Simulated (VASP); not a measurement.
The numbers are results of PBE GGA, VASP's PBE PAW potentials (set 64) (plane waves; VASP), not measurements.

VASP input:

File POSCAR:
```
Li2Se
1
   -0.0000000000     2.9487198630     2.9487198630
    2.9487198630    -0.0000000000     2.9487198630
    2.9487198630     2.9487198630     0.0000000000
Li Se
2 1
Direct
  0.2500000000   0.2500000000   0.2500000000
  0.7500000000   0.7500000000   0.7500000000
  0.0000000000   0.0000000000   0.0000000000
```

### INCAR
```
SYSTEM=Li2Se
PREC=Accurate; ENCUT=600; LREAL=.FALSE.
LASPH=.TRUE.
EDIFF=1E-7; NELM=100; ALGO=Normal
LMAXMIX=4
ISMEAR=0; SIGMA=0.05
GGA=PE
IBRION=2; NSW=40; ISIF=3
EDIFFG=-0.01; PSTRESS=20
LWAVE=.FALSE.; LCHARG=.FALSE.
```

### KPOINTS
```
Automatic mesh
0
Gamma
6 6 6
0 0 0
```

POTCAR, in this order: Li_sv Se (PBE.64 set). Program: vasp_std.

The run wrote:

OSZICAR:
```
       N       E                     dE             d eps       ncg     rms          rms(c)
DAV:   1     0.377913988287E+02    0.37791E+02   -0.62496E+03   320   0.130E+03
DAV:   2    -0.497947469678E+01   -0.42771E+02   -0.40990E+02   394   0.189E+02
DAV:   3    -0.110897716919E+02   -0.61103E+01   -0.60974E+01   560   0.551E+01
DAV:   4    -0.112851248749E+02   -0.19535E+00   -0.19525E+00   468   0.123E+01
DAV:   5    -0.112908506546E+02   -0.57258E-02   -0.57254E-02   494   0.158E+00    0.279E+00
DAV:   6    -0.111204734998E+02    0.17038E+00   -0.29671E-01   354   0.244E+00    0.176E+00
DAV:   7    -0.111055602754E+02    0.14913E-01   -0.15378E-01   420   0.193E+00    0.731E-01
DAV:   8    -0.111127808217E+02   -0.72205E-02   -0.21043E-02   402   0.100E+00    0.197E-01
DAV:   9    -0.111129106159E+02   -0.12979E-03   -0.13900E-03   434   0.219E-01    0.897E-02
DAV:  10    -0.111131752334E+02   -0.26462E-03   -0.53326E-04   362   0.145E-01    0.337E-02
DAV:  11    -0.111131797402E+02   -0.45069E-05   -0.25964E-05   424   0.385E-02    0.603E-03
DAV:  12    -0.111131831588E+02   -0.34185E-05   -0.68154E-06   346   0.180E-02    0.213E-03
DAV:  13    -0.111131833256E+02   -0.16686E-06   -0.10063E-07   476   0.298E-03    0.555E-04
DAV:  14    -0.111131832721E+02    0.53525E-07   -0.27366E-08   328   0.131E-03
   1 F= -.10473080E+02 E0= -.10473080E+02  d E =-.104731E+02
```

### OUTCAR
```
------------------------ aborting loop because EDIFF is reached ----------------------------------------
  FORCE on cell =-STRESS in cart. coord.  units (eV):
  Direction    XX          YY          ZZ          XY          YZ          ZX
  --------------------------------------------------------------------------------------
  Total        0.6407756      0.6407756      0.6407756      0.0000000      0.0000000     -0.0000000
  in kB       20.0210126     20.0210126     20.0210126      0.0000000      0.0000000     -0.0000000
  external PRESSURE =       0.0210126 kB  Pullay stress =      20.0000000 kB
  volume of cell :       51.28
      direct lattice vectors                 reciprocal lattice vectors
     0.000000000  2.948719863  2.948719863    -0.169565107  0.169565107  0.169565107
     2.948719863  0.000000000  2.948719863     0.169565107 -0.169565107  0.169565107
     2.948719863  2.948719863  0.000000000     0.169565107  0.169565107 -0.169565107
 POSITION                                       TOTAL-FORCE (eV/Angst)
 -----------------------------------------------------------------------------------
      1.47436      1.47436      1.47436        -0.000000     -0.000000      0.000000
      4.42308      4.42308      4.42308         0.000000      0.000000      0.000000
      0.00000      0.00000      0.00000        -0.000000      0.000000     -0.000000
 -----------------------------------------------------------------------------------
    total drift:                                0.000000      0.000000      0.000000
  FREE ENERGIE OF THE ION-ELECTRON SYSTEM (eV)
  ---------------------------------------------------
  free  energy   TOTEN  =       -11.1131832721 eV

  energy  without entropy=      -11.1131832721  energy(sigma->0) =      -11.11318327
  enthalpy is  TOTEN    =       -10.4730801364 eV   P V=        0.6401031358

 reached required accuracy - stopping structural energy minimisation
```
(Selected blocks of OUTCAR.)

The compound is Li2Se in the antifluorite structure. It was relaxed first under an external pressure of 2 GPa.
